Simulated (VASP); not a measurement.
Calculation: PBE GGA with D4 dispersion, VASP's PBE PAW potentials (set 64) (plane waves; VASP).

Input for VASP

### POSCAR
```
Ag2O
1
    4.7536211163     0.0000000000     0.0000000000
   -0.0000000000     4.7536211163    -0.0000000000
    0.0000000000     0.0000000000     4.7536211163
Ag O
4 2
Direct
  0.7500000000   0.2500000000   0.7500000000
  0.2500000000   0.7500000000   0.7500000000
  0.7500000000   0.7500000000   0.2500000000
  0.2500000000   0.2500000000   0.2500000000
  1.0000000000   1.0000000000   1.0000000000
  0.5000000000   0.5000000000   0.5000000000
```

### KPOINTS
```
Automatic
0
G
 6 6 6
```

### INCAR
```
! general
SYSTEM   =  Ag2O
PREC     =  Accurate
ENCUT    =  520   ! plane-wave cut-off (eV)
LREAL    =  F
LASPH    =  T   ! aspherical one-centre terms

! electronic loop
EDIFF    =  1E-6
NELM     =  100   ! most electronic steps
ALGO     =  Normal   ! blocked Davidson
LMAXMIX  =  4   ! l cut-off of mixed one-centre charges

! smearing
ISMEAR   =  1   ! Methfessel-Paxton
SIGMA    =  0.1   ! width (eV)

! functional
GGA      =  PE   ! PBE
IVDW     =  13

! ions
IBRION   =  2   ! conjugate gradients
NSW      =  60   ! most ionic steps
ISIF     =  3
EDIFFG   =  -0.02

! output
LWAVE    =  F
LCHARG   =  F
```

POTCAR, in this order: Ag O (PBE.64 set). Program: vasp_std.

The resulting files:

OSZICAR:
```
       N       E                     dE             d eps       ncg     rms          rms(c)
DAV:   1     0.392455976881E+03    0.39246E+03   -0.29084E+04  1320   0.164E+03
DAV:   2    -0.740748188045E+00   -0.39320E+03   -0.38205E+03  1421   0.364E+02
DAV:   3    -0.251669724115E+02   -0.24426E+02   -0.24160E+02  1507   0.873E+01
DAV:   4    -0.255194089801E+02   -0.35244E+00   -0.35180E+00  1379   0.114E+01
DAV:   5    -0.255232379582E+02   -0.38290E-02   -0.38252E-02  1563   0.114E+00    0.211E+01
DAV:   6    -0.217394273043E+02    0.37838E+01   -0.25176E+01  1628   0.366E+01    0.123E+01
DAV:   7    -0.214473393797E+02    0.29209E+00   -0.23356E+00  1476   0.126E+01    0.887E+00
DAV:   8    -0.215514858222E+02   -0.10415E+00   -0.15224E+00  1395   0.666E+00    0.403E+00
DAV:   9    -0.214283237495E+02    0.12316E+00   -0.36825E-01  1642   0.380E+00    0.966E-01
DAV:  10    -0.214261291848E+02    0.21946E-02   -0.39551E-02  1352   0.111E+00    0.215E-01
DAV:  11    -0.214261321078E+02   -0.29230E-05   -0.80634E-04  1539   0.166E-01    0.144E-01
DAV:  12    -0.214261554579E+02   -0.23350E-04   -0.15013E-04  1366   0.964E-02    0.421E-02
DAV:  13    -0.214261332850E+02    0.22173E-04   -0.10525E-04  1836   0.797E-02    0.122E-02
DAV:  14    -0.214261341869E+02   -0.90197E-06   -0.11449E-05  1323   0.213E-02    0.105E-02
DAV:  15    -0.214261336983E+02    0.48867E-06   -0.28215E-06  1087   0.996E-03
   1 F= -.23460198E+02 E0= -.23460344E+02  d E =-.234602E+02
       N       E                     dE             d eps       ncg     rms          rms(c)
DAV:   1    -0.214399539973E+02   -0.13820E-01   -0.42040E-01  1409   0.504E+00    0.111E+00
DAV:   2    -0.214153464102E+02    0.24608E-01   -0.10972E-01  1515   0.221E+00    0.431E-01
DAV:   3    -0.214149033630E+02    0.44305E-03   -0.15217E-03  1578   0.342E-01    0.287E-01
DAV:   4    -0.214147975049E+02    0.10586E-03   -0.29945E-04  1386   0.125E-01    0.113E-01
DAV:   5    -0.214147829791E+02    0.14526E-04   -0.44856E-05  1474   0.647E-02    0.729E-03
DAV:   6    -0.214147830284E+02   -0.49286E-07   -0.14374E-05  1474   0.213E-02    0.674E-03
DAV:   7    -0.214147833468E+02   -0.31844E-06   -0.16632E-06   796   0.759E-03
   2 F= -.23460707E+02 E0= -.23460855E+02  d E =-.509794E-03
```

### OUTCAR
```
------------------------ aborting loop because EDIFF is reached ----------------------------------------
  Edisp (eV):   -2.04592
  FORCE on cell =-STRESS in cart. coord.  units (eV):
  Direction    XX          YY          ZZ          XY          YZ          ZX
  --------------------------------------------------------------------------------------
  Total       0.06432     0.06432     0.06432     0.00000     0.00000     0.00000
  in kB       0.96481     0.96481     0.96481     0.00000     0.00000     0.00000
  external pressure =        0.96 kB  Pullay stress =        0.00 kB
  volume of cell :      106.81
      direct lattice vectors                 reciprocal lattice vectors
     4.744587327 -0.000000000 -0.000000000     0.210766486 -0.000000000 -0.000000000
     0.000000000  4.744587327 -0.000000000     0.000000000  0.210766486 -0.000000000
     0.000000000  0.000000000  4.744587327     0.000000000  0.000000000  0.210766486
  FREE ENERGIE OF THE ION-ELECTRON SYSTEM (eV)
  ---------------------------------------------------
  free  energy   TOTEN  =       -23.4607073652 eV

  energy  without entropy=      -23.4611494454  energy(sigma->0) =      -23.46085473

 reached required accuracy - stopping structural energy minimisation
```
(Selected blocks of OUTCAR.)

**CONTCAR**
```
Ag2O
   1.00000000000000
     4.7445873267236278   -0.0000000000000000   -0.0000000000000000
     0.0000000000000000    4.7445873267236278   -0.0000000000000000
     0.0000000000000000    0.0000000000000000    4.7445873267236278
  Ag              O
     4     2
Direct
     0.7500000000000000    0.2500000000000000    0.7500000000000000
     0.2500000000000000    0.7500000000000000    0.7500000000000000
     0.7500000000000000    0.7500000000000000    0.2500000000000000
     0.2500000000000000    0.2500000000000000    0.2500000000000000
     1.0000000000000000    0.0000000000000000    0.0000000000000000
     0.5000000000000000    0.5000000000000000    0.5000000000000000
```

The compound is Ag2O in the cuprite structure. This run relaxes it. Symmetry was kept, so distortions that lower it aren't found. The start is the result of an earlier pass.
